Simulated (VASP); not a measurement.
Calculation: r2SCAN meta-GGA, VASP's PBE PAW potentials (set 64) (plane waves; VASP).

A VASP calculation is set up with these files.

### POSCAR
```
CoAs
1
    3.4363389738     0.0000000000     0.0000000000
    0.0000000000     5.2004845418     0.0000000000
    0.0000000000     0.0000000000     5.7774388649
Co As
4 4
Direct
  0.2500000000   0.0018047540   0.7998219606
  0.7500000000   0.9981952460   0.2001780394
  0.7500000000   0.4981952460   0.2998219606
  0.2500000000   0.5018047540   0.7001780394
  0.2500000000   0.2001419449   0.4126565948
  0.7500000000   0.7998580551   0.5873434052
  0.7500000000   0.2998580551   0.9126565948
  0.2500000000   0.7001419449   0.0873434052
```

### INCAR
```
# general
SYSTEM =CoAs
PREC   =Accurate
ENCUT  =400
LREAL  =.FALSE.
LASPH  =.TRUE.

# electronic loop
EDIFF  =1E-6
NELM   =100
ALGO   =Normal
LMAXMIX=4
LMIXTAU=.TRUE.

# smearing
ISMEAR =1
SIGMA  =0.1

# functional
METAGGA=R2SCAN

# spin
ISPIN  =2
MAGMOM =...

# ions
IBRION =2
NSW    =60
ISIF   =3
EDIFFG =-0.02

# output
LWAVE  =.FALSE.
LCHARG =.FALSE.
LORBIT =10
```

KPOINTS:
```
kpoints
0
gamma
8 6 5
0 0 0
```

POTCAR, in this order: Co As (PBE.64 set). Program: vasp_std.

Output of the run:

File OSZICAR:
```
...
DAV:  13    -0.113429966434E+03   -0.67498E-03   -0.83787E-04 12629   0.248E-01    0.545E-02
DAV:  14    -0.113430016521E+03   -0.50087E-04   -0.28586E-04 12336   0.139E-01    0.321E-02
DAV:  15    -0.113430055772E+03   -0.39251E-04   -0.67149E-05 10681   0.770E-02    0.118E-02
DAV:  16    -0.113430060002E+03   -0.42294E-05   -0.78728E-06 11703   0.220E-02    0.660E-03
DAV:  17    -0.113430061385E+03   -0.13831E-05   -0.10296E-06  5543   0.967E-03    0.228E-03
DAV:  18    -0.113430061431E+03   -0.45877E-07   -0.26126E-07  5177   0.400E-03
   1 F= -.11343006E+03 E0= -.11343009E+03  d E =-.113430E+03  mag=     1.1899
       N       E                     dE             d eps       ncg     rms          rms(c)
DAV:   1    -0.114156334386E+03   -0.72627E+00   -0.10389E+01  9850   0.355E+01    0.749E+00
DAV:   2    -0.114949250180E+03   -0.79292E+00   -0.10767E+01 10479   0.461E+01    0.889E+00
DAV:   3    -0.113448666359E+03    0.15006E+01   -0.37475E+00 10696   0.277E+01    0.143E+00
DAV:   4    -0.113442838271E+03    0.58281E-02   -0.17628E-01  9965   0.218E+00    0.101E+00
DAV:   5    -0.113431470422E+03    0.11368E-01   -0.24406E-02 11191   0.207E+00    0.311E-01
DAV:   6    -0.113431458673E+03    0.11749E-04   -0.23271E-03 13326   0.290E-01    0.173E-01
DAV:   7    -0.113431401354E+03    0.57319E-04   -0.75492E-04 10505   0.287E-01    0.638E-02
DAV:   8    -0.113431344957E+03    0.56397E-04   -0.28624E-04 10987   0.217E-01    0.181E-02
DAV:   9    -0.113431353098E+03   -0.81413E-05   -0.18874E-05 10194   0.266E-02    0.950E-03
DAV:  10    -0.113431355289E+03   -0.21909E-05   -0.99965E-07  5835   0.120E-02    0.257E-03
DAV:  11    -0.113431356172E+03   -0.88274E-06   -0.68237E-07  5156   0.502E-03
   2 F= -.11343136E+03 E0= -.11343086E+03  d E =-.129474E-02  mag=     1.2955
       N       E                     dE             d eps       ncg     rms          rms(c)
DAV:   1    -0.113620729226E+03   -0.18937E+00   -0.24885E+00  9962   0.172E+01    0.368E+00
DAV:   2    -0.113785090563E+03   -0.16436E+00   -0.23317E+00 10785   0.214E+01    0.427E+00
DAV:   3    -0.113451958577E+03    0.33313E+00   -0.91096E-01 10519   0.143E+01    0.707E-01
DAV:   4    -0.113449538275E+03    0.24203E-02   -0.54182E-02  9741   0.103E+00    0.458E-01
DAV:   5    -0.113447705682E+03    0.18326E-02   -0.32436E-03 11714   0.724E-01    0.191E-01
DAV:   6    -0.113447528643E+03    0.17704E-03   -0.71996E-04 14272   0.212E-01    0.101E-01
DAV:   7    -0.113447490538E+03    0.38105E-04   -0.13305E-04 10092   0.822E-02    0.139E-02
DAV:   8    -0.113447488416E+03    0.21221E-05   -0.38290E-05 10914   0.463E-02    0.791E-03
DAV:   9    -0.113447487792E+03    0.62451E-06   -0.41544E-06  9203   0.163E-02
   3 F= -.11344749E+03 E0= -.11344724E+03  d E =-.174264E-01  mag=     1.2276
       N       E                     dE             d eps       ncg     rms          rms(c)
DAV:   1    -0.113450272539E+03   -0.27841E-02   -0.86399E-01  9360   0.423E+00    0.193E-01
DAV:   2    -0.113452155497E+03   -0.18830E-02   -0.14088E-02 12931   0.869E-01    0.121E-01
DAV:   3    -0.113452257925E+03   -0.10243E-03   -0.90366E-04 10896   0.277E-01    0.809E-02
DAV:   4    -0.113452255622E+03    0.23027E-05   -0.32939E-04 11248   0.238E-01    0.557E-02
DAV:   5    -0.113452224134E+03    0.31489E-04   -0.12990E-04 12616   0.134E-01    0.149E-02
DAV:   6    -0.113452231595E+03   -0.74611E-05   -0.21185E-05 10011   0.291E-02    0.637E-03
DAV:   7    -0.113452231721E+03   -0.12602E-06   -0.13252E-06  6188   0.864E-03
   4 F= -.11345223E+03 E0= -.11345197E+03  d E =-.474393E-02  mag=     1.2437
       N       E                     dE             d eps       ncg     rms          rms(c)
DAV:   1    -0.113439506260E+03    0.12725E-01   -0.75779E+00  9360   0.127E+01    0.561E-01
DAV:   2    -0.113456777775E+03   -0.17272E-01   -0.13339E-01 12907   0.255E+00    0.357E-01
DAV:   3    -0.113457622801E+03   -0.84503E-03   -0.73621E-03 10536   0.672E-01    0.225E-01
DAV:   4    -0.113457722608E+03   -0.99807E-04   -0.27977E-03 11497   0.651E-01    0.163E-01
DAV:   5    -0.113457374284E+03    0.34832E-03   -0.11799E-03 11567   0.457E-01    0.438E-02
DAV:   6    -0.113457432587E+03   -0.58304E-04   -0.17324E-04 10214   0.875E-02    0.198E-02
DAV:   7    -0.113457436652E+03   -0.40643E-05   -0.13407E-05 11966   0.258E-02    0.118E-02
DAV:   8    -0.113457437084E+03   -0.43257E-06   -0.44246E-06  9326   0.145E-02
   5 F= -.11345744E+03 E0= -.11345717E+03  d E =-.994929E-02  mag=     1.2918
       N       E                     dE             d eps       ncg     rms          rms(c)
DAV:   1    -0.113457349401E+03    0.87250E-04   -0.68278E-02  9374   0.118E+00    0.548E-02
DAV:   2    -0.113457492607E+03   -0.14321E-03   -0.10383E-03 12831   0.246E-01    0.355E-02
DAV:   3    -0.113457499983E+03   -0.73762E-05   -0.88736E-05 10942   0.102E-01    0.249E-02
DAV:   4    -0.113457495778E+03    0.42052E-05   -0.25094E-05 11004   0.657E-02    0.146E-02
DAV:   5    -0.113457493853E+03    0.19256E-05   -0.89703E-06 10986   0.279E-02    0.426E-03
DAV:   6    -0.113457494358E+03   -0.50565E-06   -0.14181E-06  5310   0.892E-03
   6 F= -.11345749E+03 E0= -.11345723E+03  d E =-.100066E-01  mag=     1.2876
       N       E                     dE             d eps       ncg     rms          rms(c)
DAV:   1    -0.113462242002E+03   -0.47481E-02   -0.25767E-01 10020   0.310E+00    0.529E-01
DAV:   2    -0.113463181566E+03   -0.93956E-03   -0.37862E-02 11064   0.259E+00    0.510E-01
DAV:   3    -0.113459103027E+03    0.40785E-02   -0.14021E-02 10700   0.172E+00    0.184E-01
DAV:   4    -0.113458736054E+03    0.36697E-03   -0.16325E-03 12230   0.309E-01    0.595E-02
DAV:   5    -0.113458732895E+03    0.31589E-05   -0.21700E-04 11369   0.152E-01    0.255E-02
DAV:   6    -0.113458732708E+03    0.18693E-06   -0.18680E-05 12134   0.348E-02    0.124E-02
DAV:   7    -0.113458731925E+03    0.78388E-06   -0.63319E-06 10503   0.245E-02
   7 F= -.11345873E+03 E0= -.11345843E+03  d E =-.123757E-02  mag=     1.3180
       N       E                     dE             d eps       ncg     rms          rms(c)
DAV:   1    -0.113458920718E+03   -0.18801E-03   -0.13852E-02 10041   0.714E-01    0.123E-01
DAV:   2    -0.113458971757E+03   -0.51039E-04   -0.20583E-03 11076   0.603E-01    0.119E-01
DAV:   3    -0.113458751259E+03    0.22050E-03   -0.76284E-04 10670   0.402E-01    0.425E-02
DAV:   4    -0.113458731941E+03    0.19318E-04   -0.88852E-05 12211   0.713E-02    0.141E-02
DAV:   5    -0.113458731261E+03    0.68042E-06   -0.11577E-05 11116   0.351E-02    0.614E-03
DAV:   6    -0.113458731015E+03    0.24581E-06   -0.81766E-07  5184   0.828E-03
   8 F= -.11345873E+03 E0= -.11345843E+03  d E =-.123666E-02  mag=     1.3248
       N       E                     dE             d eps       ncg     rms          rms(c)
DAV:   1    -0.113458767316E+03   -0.36055E-04   -0.19886E-03 10020   0.270E-01    0.461E-02
DAV:   2    -0.113458774609E+03   -0.72925E-05   -0.28100E-04 11108   0.222E-01    0.439E-02
DAV:   3    -0.113458743699E+03    0.30910E-04   -0.10557E-04 10647   0.149E-01    0.164E-02
DAV:   4    -0.113458741096E+03    0.26025E-05   -0.12465E-05 11867   0.275E-02    0.522E-03
DAV:   5    -0.113458741285E+03   -0.18878E-06   -0.14114E-06  5245   0.130E-02
   9 F= -.11345874E+03 E0= -.11345844E+03  d E =-.124693E-02  mag=     1.3223
       N       E                     dE             d eps       ncg     rms          rms(c)
DAV:   1    -0.113461399214E+03   -0.26581E-02   -0.55577E-02 10735   0.224E+00    0.463E-01
DAV:   2    -0.113463940722E+03   -0.25415E-02   -0.37012E-02 10988   0.269E+00    0.526E-01
DAV:   3    -0.113458879368E+03    0.50614E-02   -0.13997E-02 10707   0.176E+00    0.101E-01
DAV:   4    -0.113458829511E+03    0.49857E-04   -0.88404E-04  9918   0.146E-01    0.580E-02
DAV:   5    -0.113458802049E+03    0.27462E-04   -0.64709E-05 11553   0.100E-01    0.224E-02
DAV:   6    -0.113458801110E+03    0.93889E-06   -0.93634E-06 12976   0.200E-02
  10 F= -.11345880E+03 E0= -.11345852E+03  d E =-.598252E-04  mag=     1.3184
```

### OUTCAR
```
------------------------ aborting loop because EDIFF is reached ----------------------------------------
  FORCE on cell =-STRESS in cart. coord.  units (eV):
  Direction    XX          YY          ZZ          XY          YZ          ZX
  --------------------------------------------------------------------------------------
  Total        0.1263452      0.1236705      0.0630817     -0.0000000      0.0000000      0.0000000
  in kB        1.9236990      1.8829748      0.9604650     -0.0000000      0.0000000      0.0000000
  external PRESSURE =       1.5890463 kB  Pullay stress =       0.0000000 kB
  volume of cell :      105.23
      direct lattice vectors                 reciprocal lattice vectors
     3.452781200  0.000000000  0.000000000     0.289621596  0.000000000  0.000000000
    -0.000000000  5.209936251  0.000000000    -0.000000000  0.191940928  0.000000000
     0.000000000  0.000000000  5.849663452     0.000000000  0.000000000  0.170950006
 POSITION                                       TOTAL-FORCE (eV/Angst)
 -----------------------------------------------------------------------------------
      0.86320      5.20198      4.65093        -0.000000      0.010020     -0.003741
      2.58959      0.00795      1.19873         0.000000     -0.010020      0.003741
      2.58959      2.61292      1.72610         0.000000     -0.010020     -0.003741
      0.86320      2.59701      4.12356        -0.000000      0.010020      0.003741
      0.86320      1.05971      2.42130         0.000000     -0.007823      0.003082
      2.58959      4.15023      3.42837        -0.000000      0.007823     -0.003082
      2.58959      1.54526      5.34613        -0.000000      0.007823      0.003082
      0.86320      3.66468      0.50354         0.000000     -0.007823     -0.003082
 -----------------------------------------------------------------------------------
    total drift:                                0.000000      0.000000     -0.000000
  FREE ENERGIE OF THE ION-ELECTRON SYSTEM (eV)
  ---------------------------------------------------
  free  energy   TOTEN  =      -113.4588011103 eV

  energy  without entropy=     -113.4579544990  energy(sigma->0) =     -113.45851891

 total charge

# of ion       s       p       d       tot
------------------------------------------
    1        0.431   0.559   7.517   8.507
    2        0.431   0.559   7.517   8.507
    3        0.431   0.559   7.517   8.507
    4        0.431   0.559   7.517   8.507
    5        1.213   1.538   0.110   2.861
    6        1.213   1.538   0.110   2.861
    7        1.213   1.538   0.110   2.861
    8        1.213   1.538   0.110   2.861
--------------------------------------------------
tot          6.577   8.387  30.508  45.472

 magnetization (x)

# of ion       s       p       d       tot
------------------------------------------
    1        0.004  -0.003   0.359   0.359
    2        0.004  -0.003   0.359   0.359
    3        0.004  -0.003   0.359   0.359
    4        0.004  -0.003   0.359   0.359
    5        0.007  -0.010  -0.004  -0.008
    6        0.007  -0.010  -0.004  -0.008
    7        0.007  -0.010  -0.004  -0.008
    8        0.007  -0.010  -0.004  -0.008
--------------------------------------------------
tot          0.040  -0.052   1.417   1.405

 reached required accuracy - stopping structural energy minimisation
```
(Selected blocks of OUTCAR.)

CONTCAR:
```
CoAs
   1.00000000000000
     3.4527811997434488    0.0000000000000000    0.0000000000000000
    -0.0000000000000000    5.2099362510897471    0.0000000000000000
     0.0000000000000000    0.0000000000000000    5.8496634522601765
  Co              As
     4     4
Direct
     0.2500000000000000    0.9984732938883691    0.7950769730908499
     0.7500000000000000    0.0015267061116308    0.2049230269091501
     0.7500000000000000    0.5015267061116309    0.2950769730908499
     0.2500000000000000    0.4984732938883693    0.7049230269091501
     0.2500000000000000    0.2034016027240473    0.4139204392722354
     0.7500000000000000    0.7965983972759527    0.5860795607277645
     0.7500000000000000    0.2965983972759527    0.9139204392722355
     0.2500000000000000    0.7034016027240473    0.0860795607277645
```

The compound is CoAs in the sg62 structure. This run relaxes it. It started spin-polarised and ended ferromagnetic, with 0.359 μB on each Co. Symmetry was kept, so distortions that lower it aren't found. The start is the result of an earlier pass.
